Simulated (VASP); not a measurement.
```
MnSb
1.0
    4.16450     0.00000     0.00000
   -2.08225     3.60656     0.00000
    0.00000     0.00000     5.80285
Mn Sb
2 2
Direct
  0.00000   0.00000   0.00000
  0.00000   0.00000   0.50000
  0.66667   0.33333   0.75000
  0.33333   0.66667   0.25000
```

These are PBE GGA, VASP's PBE PAW potentials (set 64) (plane waves; VASP) values and carry that method's errors. Numerical set-up: 300 eV cut-off, 5×5×4 Γ-centred mesh, Fermi-Dirac smearing of 0.14 eV, potentials Mn_pv Sb.

At this cut-off the stress carries a Pulay error, which pulls relaxed volumes low. The run has a spin-polarised start. Other spin orders were not tried in this run.

### Question
Give the stress tensor in GPa (positive for a compressed cell).

### Answer

```
-3.64   0.00   0.00
 0.00  -3.64   0.00
 0.00   0.00  -4.74
```
The pressure is its mean diagonal, -4.01 GPa.

The structure comes from a computed database's MnSb entry (P6_3/mmc); how it stands against other phases isn't given here. The cell was not relaxed at this level. The k-mesh is coarse (spacing up to 0.35 per Å, 2π included), so the numbers may not be converged in it.
